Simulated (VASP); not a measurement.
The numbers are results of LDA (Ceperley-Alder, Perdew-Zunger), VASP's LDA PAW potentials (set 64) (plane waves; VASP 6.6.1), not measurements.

VASP input:

POSCAR:
```
Si
1.0
  0.0000000000   2.7544487181   2.7544487181
  2.7544487181   0.0000000000   2.7544487181
  2.7544487181   2.7544487181   0.0000000000
Si
2
Cart
  0.0000000000   0.0000000000   0.0000000000
  1.3772243590   1.3772243590   1.3772243590
```

### INCAR
```
LCHARG = .False.
EDIFF = 1E-8
NELM = 100   ! most electronic steps
ENCUT = 400   ! plane-wave cut-off (eV)
LWAVE = .False.
PREC = Accurate
ISIF = 2   ! forces and stress, cell fixed
SYSTEM = Si
LREAL = .False.   ! projection in real space or not
IBRION = 1   ! quasi-Newton
LASPH = .True.
ALGO = Normal   ! blocked Davidson
EDIFFG = -0.001   ! ionic stop
ISMEAR = 0
SIGMA = 0.05   ! width (eV)
NSW = 30   ! most ionic steps
```

KPOINTS:
```
Automatic mesh
0
Gamma
8 8 8
0 0 0
```

POTCAR, in this order: Si (LDA.64 set). Program: vasp_std.

Output of the run:

### OSZICAR
```
       N       E                     dE             d eps       ncg     rms          rms(c)
DAV:   1     0.525504032720E+01    0.52550E+01   -0.28767E+03   464   0.619E+02
DAV:   2    -0.118699766183E+02   -0.17125E+02   -0.16909E+02   776   0.771E+01
DAV:   3    -0.121103462221E+02   -0.24037E+00   -0.24037E+00   552   0.115E+01
DAV:   4    -0.121113676786E+02   -0.10215E-02   -0.10215E-02   792   0.903E-01
DAV:   5    -0.121113688397E+02   -0.11610E-05   -0.11610E-05   568   0.209E-02    0.472E+00
DAV:   6    -0.119519879229E+02    0.15938E+00   -0.10269E-01   536   0.159E+00    0.282E+00
DAV:   7    -0.118766756481E+02    0.75312E-01   -0.18793E-01   568   0.220E+00    0.191E-01
DAV:   8    -0.118767660864E+02   -0.90438E-04   -0.54866E-03   480   0.548E-01    0.622E-02
DAV:   9    -0.118767511003E+02    0.14986E-04   -0.18501E-04   656   0.924E-02    0.562E-02
DAV:  10    -0.118767560086E+02   -0.49083E-05   -0.90396E-06   576   0.225E-02    0.272E-02
DAV:  11    -0.118767559708E+02    0.37817E-07   -0.52544E-07   704   0.499E-03    0.343E-03
DAV:  12    -0.118767559744E+02   -0.36191E-08   -0.48740E-09   480   0.576E-04
   1 F= -.11876756E+02 E0= -.11876756E+02  d E =-.118768E+02
```

**OUTCAR**
```
------------------------ aborting loop because EDIFF is reached ----------------------------------------
  FORCE on cell =-STRESS in cart. coord.  units (eV):
  Direction    XX          YY          ZZ          XY          YZ          ZX
  --------------------------------------------------------------------------------------
  Total       -1.2988143     -1.2988143     -1.2988143      0.0000000      0.0000000     -0.0000000
  in kB      -49.7878747    -49.7878747    -49.7878747      0.0000000      0.0000000     -0.0000000
  external PRESSURE =     -49.7878747 kB  Pullay stress =       0.0000000 kB
  volume of cell :       41.80
      direct lattice vectors                 reciprocal lattice vectors
     0.000000000  2.754448718  2.754448718    -0.181524527  0.181524527  0.181524527
     2.754448718  0.000000000  2.754448718     0.181524527 -0.181524527  0.181524527
     2.754448718  2.754448718  0.000000000     0.181524527  0.181524527 -0.181524527
 POSITION                                       TOTAL-FORCE (eV/Angst)
 -----------------------------------------------------------------------------------
      0.00000      0.00000      0.00000         0.000000      0.000000      0.000000
      1.37722      1.37722      1.37722        -0.000000     -0.000000     -0.000000
 -----------------------------------------------------------------------------------
    total drift:                                0.000000      0.000000     -0.000000
  FREE ENERGIE OF THE ION-ELECTRON SYSTEM (eV)
  ---------------------------------------------------
  free  energy   TOTEN  =       -11.8767559744 eV

  energy  without entropy=      -11.8767559744  energy(sigma->0) =      -11.87675597

 reached required accuracy - stopping structural energy minimisation
```
(Selected blocks of OUTCAR.)

The compound is Si in the diamond structure. This cell is one point of a volume scan, at 1.06 of the reference volume. The start is the result of an earlier pass.
